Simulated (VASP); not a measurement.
Given:

```
Pb
1.0
    0.00000     2.27945     2.27945
    2.27945     0.00000     2.27945
    2.27945     2.27945     0.00000
Pb
1
Direct
  0.00000   0.00000   0.00000
```

Level of theory: PBEsol GGA, VASP's PBE PAW potentials (set 64) (plane waves; VASP 6.6.1). Run with 500 eV cut-off, 14×14×14 Γ-centred mesh, first-order Methfessel-Paxton smearing of 0.10 eV, potentials Pb_d.

Energy and stress use the plane-wave basis of the starting cell.

### Question
The ions, cell shape and volume at an external pressure of 30.0 GPa are relaxed. Predict the relaxed structure.

### Answer

```
Pb
1.0
    0.00000     2.23106     2.23106
    2.23106     0.00000     2.23106
    2.23106     2.23106     0.00000
Pb
1
Cartesian
  2.23106   0.00000   2.23106
```
Space group Fm-3m (225), at a tolerance of 0.03 Å.

### Question
How do energy and volume change from the first to the last step?

### Answer
The energy (σ→0) changes by +227.7 meV/atom and the volume by -6.2 %, in 4 ionic steps.

```tsv
step	E(σ→0) (eV)	max force (eV/Å)	pressure (GPa)	volume (Å³)
1	-3.6811	0.000	20.10	23.69
2	-2.5350	0.000	66.67	19.02
3	-3.4662	0.000	29.36	22.28
4	-3.4534	0.000	29.89	22.21
```

The compound is Pb in the fcc structure. This run relaxes it under an external pressure of 30 GPa. Symmetry was kept, so distortions that lower it aren't found.
